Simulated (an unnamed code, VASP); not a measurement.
**AlIn: VASP beside the unnamed code**

Wanted: the spread between two codes on one cell, functional and k mesh. The cell is generated by rule, not measured, and may not be a known phase. The cell is taken from a series of runs on this material, whose earlier steps may have relaxed, scaled, displaced or heated it; both programs get it as it stands.

Program: the unnamed code. Level of theory: plane waves, with VASP 6.6.1 beside it; PBEsol. Results are calculated unless marked as measured.

The structure was built from a prototype and need not be the compound's stable phase.

## (1) Set-up

The structure is cubic, space group Fm-3m (No. 225). Conventional cell: a = 5.704 Å, b = 5.704 Å, c = 5.704 Å, α = 90.00°, β = 90.00°, γ = 90.00°. Nearest to Al lie 6 In at 2.85 Å. Nearest to In lie 6 Al at 2.85 Å. Farther neighbours are not listed.

## (2) the unnamed code: zone-centre phonons, PBEsol

The unnamed code runs on its default PAW (the set named soft_2) files.

Second derivatives magnify differences that forces hide, and they need a tight electronic threshold.

input.yaml reads:

```yaml
crystal:
  lattice:
    - [0.0, 2.8518048579, 2.8518048579]
    - [2.8518048579, 0.0, 2.8518048579]
    - [2.8518048579, 2.8518048579, 0.0]
  atoms:
    - { symbol: Al, position: [0.5, 0.5, 0.5] }
    - { symbol: In, position: [0.0, 0.0, 0.0] }
kpoints:
  mp_grid: { grid: [12, 12, 12] }
hamiltonian:
  xc: pbesol
scf:
  occupations: { method: methfessel_paxton, width: 0.2 }
output:
  eigenvalues: true
phonons:
  method: dfpt
  qmesh: [4, 4, 4]
  temperatures: { t_max: 1000, t_step: 50 }
  qpath:
    path:
      - [[0.0, 0.0, 0.0], [0.5, 0.0, 0.5], [0.625, 0.25, 0.625]]
      - [[0.375, 0.375, 0.75], [0.0, 0.0, 0.0], [0.5, 0.5, 0.5], [0.5, 0.25, 0.75], [0.5, 0.0, 0.5]]
    npoints: 10
```

The run is started by

```sh
$ dft run input.yaml --threads 4 --pin off --max-ram 7168MiB --backend cpu --events-out ev --progress --plain --runs-dir out
```

Numbers of over 12 decimals in the logs are rounded to 6 here.

What it wrote:

```text
Engine: dft, x86_64-unknown-linux-gnu
Pseudopotentials: kind: paw
Pseudopotential: Al, paw, valence charge 3, recommended cutoff 420 eV (normal), Al.paw
Pseudopotential: In, paw, valence charge 13, recommended cutoff 420 eV (normal), In.paw
Functional definition: PBEsol
  exchange = pbesol_x
  correlation = pbesol_c
Crystal: 2 atoms, lattice volume = 46.386 Å³
Basis set: ecut = 420 eV, 893 PW (Γ), exchange–correlation on 54×54×54 points (8 copies of the dense FFT grid, shifted against one another)
Bands: 12, of which v1, the nominal top of the filled ones, is band 8 counted from 1 (7 counted from 0)
Symmetry: 48 space group operations
k-points: 72 of 1728
Non-local potential: Al, projectors of the file, l = 0: 2, l = 1: 2, l = 2: 1
Non-local potential: In, projectors of the file, l = 0: 2, l = 1: 2, l = 2: 2, l = 3: 2
PAW form: soft (Blöchl's): semilocal exchange-correlation on the pseudo side does not see the compensation charge
PAW frozen core: Al, regenerated for the run's functional, and the local potential with it (the file was generated under x = pbe(κ = 0.804, μ = 0.219515), c = pbe(β = 0.066725))
PAW frozen core: In, regenerated for the run's functional, and the local potential with it (the file was generated under x = pbe(κ = 0.804, μ = 0.219515), c = pbe(β = 0.066725))
PAW one-centre angular grid: Al, 110 points (default); XC on 64 Gauss nodes
PAW one-centre angular grid: In, 590 points (default); XC on 64 Gauss nodes
Initial density: superposition of atomic densities (neutral atoms: chi_scale 0, normalization atom), corrected by the library's trained network
Initial wavefunctions: pseudopotential atomic-orbital guess
Functional: x = pbesol(κ = 0.804, μ = 0.123457), c = pbesol(β = 0.046)
SCF iter   1: F=—  HF=-6049.382541 eV  |F-HF|=—  |Δ(HF+E_count)|=         —  Δρ=2.71e-3  dr2=3.68e-3  ethr=1.77e-3  ⟨swp⟩=5.2  Hψ=5213  notcnv=0
preconditioner: auto → Kerker (q_TF=auto, 2.285 Å⁻¹)  [metal: Δε(μ)=0.048 eV  Ē_g=14.441 eV  σ=0.200 eV  W_gap=0.20  n_scr=14 (ndim 8)  ℏωp=21.8 eV  f_vac=0.000  D(μ)=0.62/eV (n_scr^D=0)]
SCF iter   2: F=—  HF=-6049.380473 eV  |F-HF|=—  |Δ(HF+E_count)|=   2.07e-3  S|Δr|=    0.00e0  Δρ=1.66e-3  dr2=1.61e-3  ethr=2.30e-5  ⟨swp⟩=1.2  Hψ=1470  notcnv=0
SCF iter   3: F=—  HF=-6049.380035 eV  |F-HF|=—  |Δ(HF+E_count)|=   4.38e-4  S|Δr|=    0.00e0  Δρ=7.58e-4  dr2=1.95e-4  ethr=1.00e-5  ⟨swp⟩=2.4  Hψ=1356  notcnv=0
SCF iter   4: F=—  HF=-6049.380025 eV  |F-HF|=—  |Δ(HF+E_count)|=   9.57e-6  S|Δr|=    0.00e0  Δρ=6.08e-4  dr2=1.41e-4  ethr=1.22e-6  ⟨swp⟩=2.0  Hψ=1410  notcnv=0
SCF iter   5: F=—  HF=-6049.379981 eV  |F-HF|=—  |Δ(HF+E_count)|=   4.46e-5  S|Δr|=    0.00e0  Δρ=3.23e-4  dr2=3.90e-5  ethr=8.81e-7  ⟨swp⟩=2.0  Hψ=1228  notcnv=0
SCF iter   6: F=—  HF=-6049.379967 eV  |F-HF|=—  |Δ(HF+E_count)|=   1.37e-5  S|Δr|=    0.00e0  Δρ=1.08e-4  dr2=4.28e-6  ethr=2.44e-7  ⟨swp⟩=2.8  Hψ=1410  notcnv=0
SCF iter   7: F=—  HF=-6049.379963 eV  |F-HF|=—  |Δ(HF+E_count)|=   3.52e-6  S|Δr|=    0.00e0  Δρ=1.58e-5  dr2=9.84e-8  ethr=2.67e-8  ⟨swp⟩=2.0  Hψ=1210  notcnv=0
SCF iter   8: F=—  HF=-6049.379964 eV  |F-HF|=—  |Δ(HF+E_count)|=   9.97e-7  S|Δr|=    0.00e0  Δρ=1.01e-6  dr2=4.83e-10  ethr=6.15e-10  ⟨swp⟩=2.1  Hψ=1354  notcnv=0
SCF iter   9: F=-6049.379964 eV  HF=-6049.379964 eV  |F-HF|=3.64e-12  |Δ(HF+E_count)|=  1.73e-10  S|Δr|=    0.00e0  Δρ=4.55e-8  dr2=5.92e-13  ethr=1.00e-12  ⟨swp⟩=5.4  Hψ=4225  notcnv=0
SCF 1 converged in 9 iterations: F = -6049.379964 eV  dr2 = 5.92e-13
  greatest PAW one-centre occupation: 0.980 electrons in one spin orbital (limit 2), on the In atom at site 1 (counted from 0), in its partial waves of l = 2
Initial density: read from a saved state, or passed on in memory by an earlier SCF of this step, an earlier step, the calling program or the single point that the run made first
iter 1 solved again at ethr=5.50e-7 eV; its pass at ethr=3.10e-3 eV (dr2=8.80e-5 eV) is discarded
SCF iter   1: F=—  HF=-6049.379965 eV  |F-HF|=—  |Δ(HF+E_count)|=         —  Δρ=9.58e-7  dr2=1.73e-10  ethr=5.50e-7  ⟨swp⟩=2.3  Hψ=7329  notcnv=0
eigensolver tolerance schedule: the retry pair's looser diagonalisation over-reported the residual by 509702.95 of it (diagonalisation noise at an unbounded share of the residual, at the tolerance the schedule requests for it); recorded, not acted on — ethr = c·dr2/N_el stays at c = 1.0e-1
preconditioner: auto → Kerker (q_TF=auto, 2.285 Å⁻¹)  [metal: Δε(μ)=0.055 eV  Ē_g=14.486 eV  σ=0.200 eV  W_gap=0.22  n_scr=14 (ndim 8)  ℏωp=21.8 eV  f_vac=0.000  D(μ)=0.62/eV (n_scr^D=0)]
SCF iter   2: F=—  HF=-6049.379964 eV  |F-HF|=—  |Δ(HF+E_count)|=   7.50e-7  S|Δr|=    0.00e0  Δρ=6.17e-7  dr2=7.89e-11  ethr=1.08e-12  ⟨swp⟩=3.6  Hψ=2102  notcnv=0
SCF iter   3: F=—  HF=-6049.379964 eV  |F-HF|=—  |Δ(HF+E_count)|=  3.55e-11  S|Δr|=    0.00e0  Δρ=3.69e-7  dr2=2.61e-11  ethr=1.00e-12  ⟨swp⟩=1.0  Hψ=864  notcnv=0
SCF iter   4: F=-6049.379964 eV  HF=-6049.379964 eV  |F-HF|=5.46e-12  |Δ(HF+E_count)|=  1.00e-11  S|Δr|=    0.00e0  Δρ=1.65e-7  dr2=4.80e-12  ethr=1.00e-12  ⟨swp⟩=1.7  Hψ=2777  notcnv=0
SCF 2 converged in 4 iterations: F = -6049.379964 eV  dr2 = 4.80e-12
phonons: the bands overlap, so this run is a metal and interpolates without the dipole-dipole term. If the crystal is really an insulator or semiconductor, its LO-TO splitting is missing
NSCF: frozen V_eff on 72 k-points
NSCF: frozen V_eff on 163 k-points
DFPT response loops at q = (0, 0, 0) (fractional): preconditioner auto → Kerker (q_TF=auto, 2.285 Å⁻¹) (partly filled bands, converged f_vac=0.000); β = 1.00, the filter's whole step (`scf.mixing.beta` (0.50) is not read by the response loops under this deck's `scf.mixing.preconditioner`; to damp them name `kerker` or `kerker_dos`, under which they read `scf.mixing.beta`, and type it under 1.00, their step now; both keys bind the ground state too); Broyden in place of MSR1
NSCF: frozen V_eff on 1872 k-points
DFPT response loops at q = (0, 0, 0.25) (fractional): mixed as the last ones told, above
NSCF: frozen V_eff on 952 k-points
DFPT response loops at q = (0, 0, -0.5) (fractional): mixed as the last ones told, above
NSCF: frozen V_eff on 1020 k-points
DFPT response loops at q = (0, 0.25, 0.25) (fractional): mixed as the last ones told, above
NSCF: frozen V_eff on 3456 k-points
DFPT response loops at q = (0, 0.25, -0.5) (fractional): mixed as the last ones told, above
NSCF: frozen V_eff on 1872 k-points
DFPT response loops at q = (0, 0.25, -0.25) (fractional): mixed as the last ones told, above
NSCF: frozen V_eff on 560 k-points
DFPT response loops at q = (0, -0.5, -0.5) (fractional): mixed as the last ones told, above
NSCF: frozen V_eff on 1020 k-points
DFPT response loops at q = (0.25, -0.5, -0.25) (fractional): mixed as the last ones told, above
SCF converged after 9 iterations
Stability not checked: this state was not tested for a lower state beside it, because cold or Methfessel-Paxton smearing, or corrected tetrahedra, fill the levels in a way that the test cannot read (fill_not_monotonic; see scf.lower_state_search)
Free energy (F): -6049.379964 eV
Harris-Foulkes:  -6049.379964 eV  (|F-HF|=3.64e-12)
Internal energy: -6049.383225 eV  (E = F + TS)
E sigma→0 (E₀):  -6049.380779 eV
Entropy (-TS):   0.003260 eV (1.630 meV/atom)
Fermi energy:    7.979629 eV
--- Per-component energies (eV) ---
  E_band       = -38.243684
  E_kinetic    = 263.482607
  E_local      = -1280.922041  (includes V_loc(G=0)·N_el)
  E_nonlocal   = 377.976200
  E_hartree    = 516.471536
  E_xc         = -252.571647
  E_vxc        = -128.536757  (∫ρ·V_xc dr)
  E_paw        = -4536.585913  (= ΣΔE_a)
  E_vpaw       = -303.186797  (= ΣTr[D̂ρ^β])
  E_aug_tail   = 0.000022  (compensation charges beyond the density's cutoff)
  E_ewald      = -1137.489032
  E_core_change = 0.255042  (= ΣΔE_core)
  E_smearing   = 0.003260  (= −TS)
  E_closure    = 0.000000  (closes the sum)
  Σ components = -6049.379964   (vs F -6049.379964, Δ=0.00e0)
--- Band table (eV; the first three rows and the last of 72) ---
  k-point 0: bands = [... 4 lower, -6.3382, -1.5669, 10.4315, 10.4315, 10.4315, 13.1089, 14.5346, 14.5346]
  k-point 1: bands = [... 4 lower, -6.3348, -1.4685, 9.5361, 10.3990, 10.3990, 13.4624, 14.5134, 14.7034]
  k-point 2: bands = [... 4 lower, -6.3245, -1.1729, 7.9271, 10.3374, 10.3374, 13.2343, 14.2013, 14.2013]
  k-point 71: bands = [... 4 lower, -6.2460, 3.3581, 4.1743, 5.2421, 5.2421, 12.9826, 13.1252, 15.1111]
--- Phonons (Γ-DFPT): 2 representative perturbations + reference (Σ response iterations 7) ---
  ASR residual: 1.123e-5 → 0.000e0 eV/Å²; symmetrization residual: 2.296e-6 eV/Å²
  ASR residual per site (eV/Å²): 3.98e-6 1.12e-5
  Γ frequencies (cm⁻¹): 0.00 0.00 0.00 213.37 213.37 213.37
--- Phonons (arbitrary-q DFPT): 8 irreducible q on the 4×4×4 mesh ---
  q = [0.0000, 0.0000, 0.0000] (star 1, of the zone-centre solve; hermiticity 1.26e-6, symmetrization 4.31e-12): -0.00 0.00 0.00 213.37 213.37 213.37
  q = [0.0000, 0.0000, 0.2500] (star 8, 2 solved perturbations on 936 of 1728 k-point pairs; hermiticity 1.56e-6, symmetrization 3.18e-12): 57.73 57.73 62.28 191.91 191.91 194.86
  q = [0.0000, 0.0000, -0.5000] (star 4, 2 solved perturbations on 476 of 1728 k-point pairs; hermiticity 1.81e-11, symmetrization 9.82e-12): 88.61 88.61 96.43 157.81 159.46 159.46
  q = [0.0000, 0.2500, 0.2500] (star 6, 4 solved perturbations in 1608 linear systems a pass and spin channel, the states on 510 of 1728 k-point pairs; hermiticity 2.37e-6, symmetrization 3.68e-13): -27.16 -27.16 84.13 167.11 213.09 213.09
  q = [0.0000, 0.2500, -0.5000] (star 24, 4 solved perturbations in 5328 linear systems a pass and spin channel, the states on 1728 of 1728 k-point pairs; hermiticity 4.37e-6, symmetrization 8.33e-12): -32.31 38.02 49.97 199.48 200.49 203.93
  q = [0.0000, 0.2500, -0.2500] (star 12, 4 solved perturbations in 2892 linear systems a pass and spin channel, the states on 936 of 1728 k-point pairs; hermiticity 3.35e-6, symmetrization 5.12e-13): -46.82 85.22 86.43 160.95 165.91 222.52
  q = [0.0000, -0.5000, -0.5000] (star 3, 4 solved perturbations in 886 linear systems a pass and spin channel, the states on 280 of 1728 k-point pairs; hermiticity 3.88e-6, symmetrization 2.47e-11): -53.79 -39.04 -39.04 218.27 218.27 235.57
  q = [0.2500, -0.5000, -0.2500] (star 6, 4 solved perturbations in 1544 linear systems a pass and spin channel, the states on 510 of 1728 k-point pairs; hermiticity 4.97e-6, symmetrization 1.33e-11): -55.20 -55.20 85.51 158.30 226.79 226.79
  sum rule: each row above includes the acoustic sum rule's correction from the zone centre's row sums; it moved no ω² by more than (0.20 cm⁻¹)²
  mesh force constants: q→R imaginary residual 9.48e-18; ASR residual 1.123e-5 → 0.000e0 eV/Å²; symmetrization residual 2.665e-15 eV/Å²
  interpolated dispersion: 62 rows × 6 modes
  density of states and harmonic sums: on the 20×20×20 q-mesh, interpolated from the force constants of a 4×4×4 supercell (no non-analytic term)
  largest difference from the sums on the solved wave vectors: F 2.47e-2 eV, S 2.69e-5 and C_V 3.19e-6 eV/K
  zero-point energy: 0.043573 eV/cell   skipped modes (ω ≤ 0): 286, of them read as no rigid motion or as one in doubt: 283 (1.099e0 modes/cell left out, lowest -58.21 cm⁻¹)   left out of the sums: 1.83e-1 of the cell's modes: C_V's classical limit lies that fraction below 3 k_B per atom; for a crystal, a wire or a layer, F and S can be off by more, and a phonons.interpolated_qmesh denser along its periods is the remedy for the sampling
```

It took 2 min on 4 threads of Intel Xeon 6975P-C (Granite Rapids), shared host; peak memory 2.5 GiB.

(Continued in part 2 of 2.)

[Lines on the potential files, build, host, timing and source positions are cut from VASP's logs without a mark.]

[Logs are printed without paths, hosts, clocks, repeated set-up lines and the standing remarks that a program may print on its own settings, such as how far it seeks lower states.]

[Hosts, paths, dates, database ids (printed as entryN), source tags and the programs' standing remarks are cut or masked in the printed files.]

[VASP runs that did not converge can be left out without a line of their own.]
